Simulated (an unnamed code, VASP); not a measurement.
# Two plane-wave programs on HfTe2

The input INCAR:

```
PREC = Accurate
ENCUT = 520
EDIFF = 1E-6
ISMEAR = 0
SIGMA = 0.1
LREAL = False
LASPH = True
NELM = 100
ALGO = Fast
ISIF = 2
LWAVE = False
LCHARG = False
LDIPOL = True
IDIPOL = 3
DIPOL = 0.5 0.5 0.255
GGA = PE
IVDW = 12
NBANDS = 18
```

File KPOINTS:

```
Automatic mesh
0
Gamma
  9 9 1
```

The input POSCAR:

```
HfTe2
1.0
    3.9048264397      0.0000000000      0.0000000000
   -1.9524132199      3.3816788942      0.0000000000
    0.0000000000      0.0000000000     24.6799807685
Hf Te
1 2
Direct
    0.0000000000      0.0000000000      0.2550648338
    0.3333333333      0.6666666667      0.3277956519
    0.6666666667      0.3333333333      0.1823340157
```

Input for the unnamed code:

```yaml
crystal:
  lattice:
    - [3.9048266119, 0.0, 0.0]
    - [-1.9524133059, 3.3816790433, 0.0]
    - [0.0, 0.0, 24.6799803167]
  atoms:
    - { symbol: Hf, position: [0.0, 0.0, 0.2550648339] }
    - { symbol: Te, position: [0.3333333333, 0.6666666667, 0.3277956487] }
    - { symbol: Te, position: [0.6666666667, 0.3333333333, 0.182334019] }
basis:
  ecutwfc: 420
kpoints:
  mp_grid: { grid: [9, 9, 1] }
hamiltonian:
  xc: pbe
  pseudopotentials: { kind: paw, paw: { folder: soft_1 } }
  dispersion: d3bj
scf:
  occupations: { method: gaussian, width: 0.1 }
output:
  forces: true
  eigenvalues: true
efield:
  axis: 3
  dipole_correction: true
  ramp_width: 0.04
```

Alike in both runs: task single point; functional PBE; dispersion D3(BJ); k mesh 9 × 9 × 1; occupations gaussian, width 0.1 eV; no spin polarisation.

|  | VASP | unnamed code |
| --- | --- | --- |
| version | VASP 6.6.1 | unnamed code |
| potentials or method | VASP PAW PBE potentials, release 64 (Hf_pv, Te) | scalar-relativistic, plane waves, PAW |
| plane-wave cutoff (eV) | 520 | 420 |
| valence electrons in the cell | 22 | 58 |

|  | VASP | unnamed code | unnamed code less VASP |
| --- | --- | --- | --- |
| gap on the k mesh at the Fermi level (eV) | none | none | - |
| rms of the force components (eV/Å) | 0.023 | 0.010 | -0.0128 |

Atom by atom the forces differ by 0.013 eV/Å (rms over components). A gap of «none» marks a metal or a gap that the smearing closes. The two sets of potentials don't hold the same shells in valence.

The runs have no spin-orbit coupling, so splittings on Hf, Te are missing.
